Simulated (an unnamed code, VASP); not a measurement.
# Ge2MoN4 (MoGe2N4 monolayer): VASP beside the unnamed code, part 2 of 2

One calculation is typed for both programs; each brings its own data sets. How far apart do they land? The cell is taken from a series of runs on this material, whose earlier steps may have relaxed, scaled, displaced or heated it; both programs get it as it stands.

VASP 6.6.1 and the unnamed code.

So far: The structure; VASP: single point, PBE with D3(BJ).

**3. The unnamed code: single point, PBE with D3(BJ)**

Level of this step: the unnamed code beside VASP: Kohn-Sham DFT, plane waves, PBE with D3(BJ) (unnamed code).

The unnamed code runs on its PAW soft_1 files.

The same cell, functional, mesh and smearing now go to the unnamed code, which takes its cutoff from its data sets.

File input.yaml:

```yaml
crystal:
  lattice:
    - [2.9969298469, 0.0, 0.0]
    - [-1.4984649235, 2.5954173808, 0.0]
    - [0.0, 0.0, 25.4562736271]
  atoms:
    - { symbol: "N", position: [0.0, 0.0, 0.3535474254] }
    - { symbol: Ge, position: [0.3333333333, 0.6666666667, 0.3786317116] }
    - { symbol: "N", position: [0.3333333333, 0.6666666667, 0.4523124181] }
    - { symbol: Mo, position: [0.0, 0.0, 0.5] }
    - { symbol: "N", position: [0.3333333333, 0.6666666667, 0.5476875819] }
    - { symbol: Ge, position: [0.3333333333, 0.6666666667, 0.6213682884] }
    - { symbol: "N", position: [0.0, 0.0, 0.6464525746] }
kpoints:
  mp_grid: { grid: [18, 18, 1] }
  band_path:
    path: [[0, 0, 0], [0.5, 0, 0], [0.33333333, 0.33333333, 0], [0, 0, 0]]
    npoints: 16
hamiltonian:
  xc: pbe
  dispersion: d3bj
  pseudopotentials: { kind: paw, paw: { folder: soft_1 } }
scf:
  occupations: { method: fermi_dirac, width: 0.02585 }
  convergence: { dr2_threshold: 1.0e-10 }
efield:
  axis: 3
  dipole_correction: true
  ramp_position: 0.97
  ramp_width: 0.06
  amplitude: 0
output:
  dos: { projected: true, e_range: [-6, 5] }
  write_potential: true
  write_density: true
  volumetric_format: npy
  elf: true
```

Command:

```sh
dft run input.yaml --threads 2 --pin off --max-ram 3072MiB --backend cpu --events-out ev --progress --plain --runs-dir out
```

Numbers of over 12 decimals in the logs are rounded to 6 here.

Output:

```text
Engine: dft, aarch64-unknown-linux-gnu
Pseudopotentials: kind: paw
Pseudopotential: N, paw, valence charge 5, recommended cutoff 420 eV (normal), soft_1/N.paw
Pseudopotential: Ge, paw, valence charge 14, recommended cutoff 420 eV (normal), soft_1/Ge.paw
Pseudopotential: Mo, paw, valence charge 14, recommended cutoff 420 eV (normal), soft_1/Mo.paw
Functional definition: PBE
  parameter kappa = 0.804
  parameter beta = 0.066725
  exchange = pbe_x(kappa = kappa, mu = beta*pi^2/3)
  correlation = pbe_c(beta = beta)
Crystal: 7 atoms, lattice volume = 198.006 Å³
Basis set: ecut = 420 eV, 3733 PW (Γ)
Bands: 38, of which v1, the nominal top of the filled ones, is band 31 counted from 1 (30 counted from 0)
Symmetry: 6 space group operations
k-points: 37 of 324 (time reversal used)
Non-local potential: N, projectors of the file, l = 0: 2, l = 1: 2, l = 2: 1
Non-local potential: Ge, projectors of the file, l = 0: 2, l = 1: 2, l = 2: 3, l = 3: 1
Non-local potential: Mo, projectors of the file, l = 0: 3, l = 1: 2, l = 2: 2, l = 3: 1
PAW form: soft (Blöchl's): semilocal exchange-correlation on the pseudo side does not see the compensation charge
PAW one-centre angular grid: N, 110 points (default); XC on 64 Gauss nodes
PAW one-centre angular grid: Ge, 590 points (default); XC on 64 Gauss nodes
PAW one-centre angular grid: Mo, 590 points (default); XC on 64 Gauss nodes
Initial density: superposition of atomic densities (neutral atoms: chi_scale 0, normalization atom)
Initial wavefunctions: pseudopotential atomic-orbital guess
Functional: x = pbe(κ = 0.804, μ = 0.219515), c = pbe(β = 0.066725)
SCF iter   1: F=—  HF=-15094.205060 eV  |F-HF|=—  |Δ(HF+E_count)|=         —  Δρ=1.23e-1  dr2=3.61e1  ethr=3.10e-3  p=-0.000 e·Å  D=-6.41e-14 V/Å  ΔV_dip=0.00 eV  dr2_dipole=2.55e-8  V_vac-E_F(+/−)=5.99/5.99 eV  ⟨swp⟩=9.4  Hψ=7013  notcnv=0
efield: sawtooth ramp at fractional position 0.9700 (set: `efield.ramp_position`, or a place that a band, a saddle search or an elastic batch's reference lends), width 0.0600; the density the first Hamiltonian is built on has a dipole p = -0.000 e·Å; the dipole correction subtracts the counter field D = -6.41e-14 V/Å, which shifts the + side's vacuum level by +0.00 eV against the − side's; the planar-averaged density in the ramp window peaks in size at 2.3e-6 e/Å³
preconditioner: auto → Resta (q_TF=auto, 2.248 Å⁻¹)  ε∞=2.2  [insulator: Δε(μ)=1.065 eV  Ē_g=18.071 eV  σ=0.026 eV  W_gap=1.00  n_scr=18 (ndim 8)  ℏωp=19.4 eV  f_vac=0.585  D(μ)=0.00/eV (n_scr^D=0)  ε∞_Penn≈2.2  vacuum switching on, ρ_ref=2.4e-2 e/Å³]
SCF iter   2: F=—  HF=-15087.431174 eV  |F-HF|=—  |Δ(HF+E_count)|=    6.77e0  Δρ=7.48e-2  dr2=1.74e1  ethr=3.10e-3  p=0.000 e·Å  D=5.43e-5 V/Å  ΔV_dip=-0.00 eV  dr2_dipole=1.73e-7  V_vac-E_F(+/−)=7.96/7.96 eV  ⟨swp⟩=4.1  Hψ=3910  notcnv=0  defer=93
preconditioner: auto → LDOS  [metal: Δε(μ)=0.054 eV  Ē_g=17.033 eV  σ=0.026 eV  W_gap=0.40  n_scr=18 (ndim 8)  ℏωp=19.4 eV  f_vac=0.591  D(μ)=0.75/eV (n_scr^D=6)  β→1.0]
SCF iter   3: F=—  HF=-15085.294632 eV  |F-HF|=—  |Δ(HF+E_count)|=    2.14e0  Δρ=2.18e-2  dr2=9.85e-1  ethr=3.10e-3  p=0.000 e·Å  D=1.33e-4 V/Å  ΔV_dip=-0.00 eV  dr2_dipole=3.84e-7  V_vac-E_F(+/−)=5.01/5.02 eV  ⟨swp⟩=3.8  Hψ=3288  notcnv=0  defer=67
SCF iter   4: F=—  HF=-15085.248715 eV  |F-HF|=—  |Δ(HF+E_count)|=   4.59e-2  Δρ=1.52e-2  dr2=9.07e-1  ethr=1.59e-3  p=-0.000 e·Å  D=-3.40e-4 V/Å  ΔV_dip=0.01 eV  dr2_dipole=4.98e-6  V_vac-E_F(+/−)=4.35/4.34 eV  ⟨swp⟩=3.4  Hψ=2904  notcnv=0  defer=67
SCF iter   5: F=—  HF=-15085.138990 eV  |F-HF|=—  |Δ(HF+E_count)|=   1.10e-1  Δρ=6.48e-3  dr2=3.13e-1  ethr=1.46e-3  p=0.001 e·Å  D=4.57e-4 V/Å  ΔV_dip=-0.01 eV  dr2_dipole=1.05e-5  V_vac-E_F(+/−)=5.82/5.84 eV  ⟨swp⟩=3.9  Hψ=2263  notcnv=0  defer=66
SCF iter   6: F=—  HF=-15085.096022 eV  |F-HF|=—  |Δ(HF+E_count)|=   4.30e-2  Δρ=2.63e-3  dr2=5.90e-2  ethr=5.05e-4  p=-0.001 e·Å  D=-5.16e-4 V/Å  ΔV_dip=0.01 eV  dr2_dipole=1.34e-5  V_vac-E_F(+/−)=5.40/5.39 eV  ⟨swp⟩=2.6  Hψ=1999  notcnv=0  defer=64
SCF iter   7: F=—  HF=-15085.087727 eV  |F-HF|=—  |Δ(HF+E_count)|=   8.30e-3  Δρ=7.58e-4  dr2=3.12e-3  ethr=9.51e-5  p=0.003 e·Å  D=2.33e-3 V/Å  ΔV_dip=-0.06 eV  dr2_dipole=2.86e-4  V_vac-E_F(+/−)=5.07/5.13 eV  ⟨swp⟩=3.6  Hψ=2165  notcnv=0  defer=64
SCF iter   8: F=—  HF=-15085.087862 eV  |F-HF|=—  |Δ(HF+E_count)|=   1.35e-4  Δρ=6.33e-4  dr2=4.66e-3  ethr=5.04e-6  p=-0.006 e·Å  D=-5.09e-3 V/Å  ΔV_dip=0.13 eV  dr2_dipole=1.34e-3  V_vac-E_F(+/−)=5.11/4.98 eV  ⟨swp⟩=3.1  Hψ=2402  notcnv=0  defer=64
SCF iter   9: F=—  HF=-15085.087384 eV  |F-HF|=—  |Δ(HF+E_count)|=   4.79e-4  Δρ=2.49e-4  dr2=1.77e-4  ethr=5.04e-6  p=-0.000 e·Å  D=-8.04e-5 V/Å  ΔV_dip=0.00 eV  dr2_dipole=1.52e-6  V_vac-E_F(+/−)=5.04/5.04 eV  ⟨swp⟩=2.5  Hψ=1700  notcnv=0  defer=64
SCF iter  10: F=—  HF=-15085.087380 eV  |F-HF|=—  |Δ(HF+E_count)|=   3.78e-6  Δρ=7.73e-5  dr2=1.30e-5  ethr=2.86e-7  p=-0.000 e·Å  D=-3.46e-5 V/Å  ΔV_dip=0.00 eV  dr2_dipole=1.55e-9  V_vac-E_F(+/−)=5.04/5.04 eV  ⟨swp⟩=2.1  Hψ=1872  notcnv=0  defer=64
SCF iter  11: F=—  HF=-15085.087380 eV  |F-HF|=—  |Δ(HF+E_count)|=   5.13e-7  Δρ=4.90e-5  dr2=9.10e-6  ethr=2.09e-8  p=0.000 e·Å  D=2.19e-4 V/Å  ΔV_dip=-0.01 eV  dr2_dipole=7.80e-7  V_vac-E_F(+/−)=5.04/5.04 eV  ⟨swp⟩=2.4  Hψ=2536  notcnv=0  defer=64
SCF iter  12: F=—  HF=-15085.087376 eV  |F-HF|=—  |Δ(HF+E_count)|=   4.08e-6  Δρ=1.56e-5  dr2=6.75e-7  ethr=1.47e-8  p=-0.000 e·Å  D=-5.71e-5 V/Å  ΔV_dip=0.00 eV  dr2_dipole=6.27e-8  V_vac-E_F(+/−)=5.04/5.04 eV  ⟨swp⟩=2.0  Hψ=1812  notcnv=0  defer=64
SCF iter  13: F=—  HF=-15085.087408 eV  |F-HF|=—  |Δ(HF+E_count)|=   3.20e-5  Δρ=4.83e-6  dr2=2.15e-8  ethr=1.09e-9  p=-0.000 e·Å  D=-4.88e-6 V/Å  ΔV_dip=0.00 eV  dr2_dipole=3.16e-10  V_vac-E_F(+/−)=5.04/5.04 eV  ⟨swp⟩=2.7  Hψ=2043  notcnv=0  defer=64
SCF iter  14: F=—  HF=-15085.087408 eV  |F-HF|=—  |Δ(HF+E_count)|=   3.93e-9  Δρ=1.63e-6  dr2=5.24e-9  ethr=3.47e-11  p=0.000 e·Å  D=2.89e-7 V/Å  ΔV_dip=-0.00 eV  dr2_dipole=1.17e-11  V_vac-E_F(+/−)=5.04/5.04 eV  ⟨swp⟩=2.9  Hψ=2562  notcnv=0  defer=64
SCF iter  15: F=—  HF=-15085.087408 eV  |F-HF|=—  |Δ(HF+E_count)|=  1.27e-11  Δρ=1.03e-6  dr2=5.73e-9  ethr=8.45e-12  p=0.000 e·Å  D=9.24e-7 V/Å  ΔV_dip=-0.00 eV  dr2_dipole=8.18e-11  V_vac-E_F(+/−)=5.04/5.04 eV  ⟨swp⟩=2.8  Hψ=2184  notcnv=0  defer=64
SCF iter  16: F=—  HF=-15085.087408 eV  |F-HF|=—  |Δ(HF+E_count)|=   1.06e-9  Δρ=2.98e-7  dr2=1.22e-10  ethr=8.45e-12  p=0.000 e·Å  D=3.71e-7 V/Å  ΔV_dip=-0.00 eV  dr2_dipole=8.68e-12  V_vac-E_F(+/−)=5.04/5.04 eV  ⟨swp⟩=2.0  Hψ=1718  notcnv=0  defer=64
SCF iter  17: F=-15085.087408 eV  HF=-15085.087408 eV  |F-HF|=1.06e-10  |Δ(HF+E_count)|=  5.38e-10  Δρ=8.79e-8  dr2=9.29e-12  ethr=1.00e-12  p=-0.000 e·Å  D=-1.70e-8 V/Å  ΔV_dip=0.00 eV  dr2_dipole=7.66e-14  V_vac-E_F(+/−)=5.04/5.04 eV  ⟨swp⟩=13.0  Hψ=4650  notcnv=0
SCF 1 converged in 17 iterations: F = -15085.087408 eV  dr2 = 9.29e-12
  greatest PAW one-centre occupation: 0.999 electrons in one spin orbital (limit 2), on the Mo atom at site 3 (counted from 0), in its partial waves of l = 0
NSCF: frozen V_eff on 49 k-points
efield: sawtooth ramp at fractional position 0.9700 (kept from the solve that this one continues, or follows in the run), width 0.0600; the density the first Hamiltonian is built on has a dipole p = -0.000 e·Å; the dipole correction subtracts the counter field D = -1.70e-8 V/Å, which shifts the + side's vacuum level by +0.00 eV against the − side's; the planar-averaged density in the ramp window peaks in size at 1.8e-6 e/Å³
WARN: The output density's exchange-correlation potential varies sharply where the density is thin. Do not read a vacuum level from v_tot or v_xc, or from such a field of the output density. On a cell that repeats whose density bears no net charge and no dipole along the vacuum's axis use v_es (v_loc + v_h of the components); under efield.dipole_correction with no amplitude use v_es + v_field, which holds any externa [...]
SCF converged after 17 iterations
Free energy (F): -15085.087408 eV
Harris-Foulkes:  -15085.087408 eV  (|F-HF|=1.06e-10)
Internal energy: -15085.087408 eV  (E = F + TS)
E sigma→0 (E₀):  -15085.087408 eV
Fermi energy:    2.222018 eV
Dipole field:    D = 0.000000 V/Å  (p = 0.000000 e·Å, saw-weighted, corrected)
Work function:   Φ+ = 5.0405 eV   Φ− = 5.0405 eV
Levels:          The Fermi level and band energies are counted from a zero that moves with the ramp; work functions are not
--- Per-component energies (eV) ---
  E_band       = -989.677538
  E_kinetic    = 1121.375755
  E_local      = -83478.553704  (includes V_loc(G=0)·N_el)
  E_nonlocal   = 733.143591
  E_hartree    = 41062.085590
  E_xc         = -555.391386
  E_vxc        = -649.294677  (∫ρ·V_xc dr)
  E_paw        = -7760.415721  (= ΣΔE_a)
  E_vpaw       = -840.523177  (= ΣTr[D̂ρ^β])
  E_aug_tail   = 0.003574  (compensation charges beyond the density's cutoff)
  E_efield     = 0.000000  (sawtooth field / dipole correction)
  E_vefield    = 0.000000  (∫n·V_field dr)
  E_ewald      = 33794.375852
  E_disp       = -1.710960  (pairwise vdW)
  E_smearing   = -0.000000  (= −TS)
  E_closure    = -0.000000  (closes the sum)
  Σ components = -15085.087408   (vs F -15085.087408, Δ=0.00e0)
--- Band table (eV; the first three rows and the last of 37) ---
  k-point 0: bands = [... 27 lower, -0.8883, -0.8883, -0.2443, 1.5356, 3.8434, 3.9473, 4.4384, 4.4384, ... 3 higher]
  k-point 1: bands = [... 27 lower, -1.0435, -0.9444, -0.1518, 1.5820, 3.8139, 3.9146, 4.4757, 4.5238, ... 3 higher]
  k-point 2: bands = [... 27 lower, -1.2189, -1.1009, -0.0854, 1.5381, 3.6974, 3.9589, 4.4218, 4.7578, ... 3 higher]
  k-point 36: bands = [... 27 lower, -2.0582, -0.6530, -0.1084, 1.0026, 2.8173, 4.8578, 5.1558, 5.6135, ... 3 higher]
```

Run time: 28 s. Hardware: 2 threads of Arm Neoverse V2, shared host; peak memory 0.61 GiB.

The column dr2 measures how far the density is from self-consistency, as an energy; F and HF (Harris–Foulkes) agree once it is small.

**4. Side by side**

Known differences besides the potentials themselves: the cutoff is 420 eV in the unnamed code and 520 eV in VASP. Total energies have different zeros and are not compared.

Compared:

| quantity | unnamed code | VASP | difference |
| --- | --- | --- | --- |
| gap on the k mesh (eV) | 1.235 | 1.237 | -0.002 |

A gap on the mesh is an upper bound, since the band edges may lie between its points. Where the cell holds vacuum, a pressure given here is an average over it and none of the material.

**5. Summary of results**

```json
{
 "difference in gap on the k mesh (single point, PBE with D3(BJ))": "-0.0018 eV"
}
```

**Reading.** The difference in gap on the k mesh is -0.0018 eV (single point, PBE with D3(BJ)), within the 0.08 eV picked in this series as the mark of a large difference. How closely two codes agree says nothing of how well the functional describes the real material.

[Lines on the potential files, build, host, timing and source positions are cut from VASP's logs without a mark.]

[Logs are printed without paths, hosts, clocks, repeated set-up lines and the standing remarks that a program may print on its own settings, such as how far it seeks lower states.]

[Hosts, paths, dates, database ids (printed as entryN), source tags and the programs' standing remarks are cut or masked in the printed files.]

[VASP runs that did not converge can be left out without a line of their own.]
